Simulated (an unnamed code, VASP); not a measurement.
Two plane-wave programs on NaGeSe

```xyz
6
Lattice="4.3574 0.0000 0.0000 0.0000 4.3574 0.0000 0.0000 0.0000 7.0195" Properties=species:S:1:pos:R:3 pbc="T T T"
Ge    0.0000    2.1787    4.7408
Ge    2.1787    0.0000    2.2787
Na    0.0000    0.0000    0.0000
Na    2.1787    2.1787    0.0000
Se    0.0000    2.1787    2.1693
Se    2.1787    0.0000    4.8502
```

The cell was built by a generator and needn't be a form met in nature.

Alike in both runs: functional r2SCAN; k mesh 4 × 4 × 3; no spin polarisation.

The unnamed code relaxed the structure, and its values are those at the end. VASP's run is a single point on that final structure, the one shown.

```csv
,VASP,unnamed code
version,VASP 6.6.1,unnamed code
potentials or method,"VASP PAW PBE potentials, release 64 (Ge_d, Na_pv, Se)",PAW plane waves
plane-wave cutoff (eV),520,500
occupations,"fermi-dirac, width 0.1 eV",fermi-dirac
valence electrons in the cell,54,78
```

```csv
,VASP,unnamed code,unnamed code less VASP
gap on the k mesh at the Fermi level (eV),none,none,-
pressure (GPa),-0.1,0.0,+0.08
rms of the force components (eV/Å),0.008,0.000,-0.0081
```

A gap of «none» marks a metal or a gap that the smearing closes. The two sets of potentials don't hold the same shells in valence. The unnamed code warned: «stress_scf_threshold_loose».

Caveats: the k mesh is coarse (spacing up to 0.36 Å⁻¹), so the values aren't converged; the PAW data sets were made with another functional, which shifts forces and pressure a little (VASP).
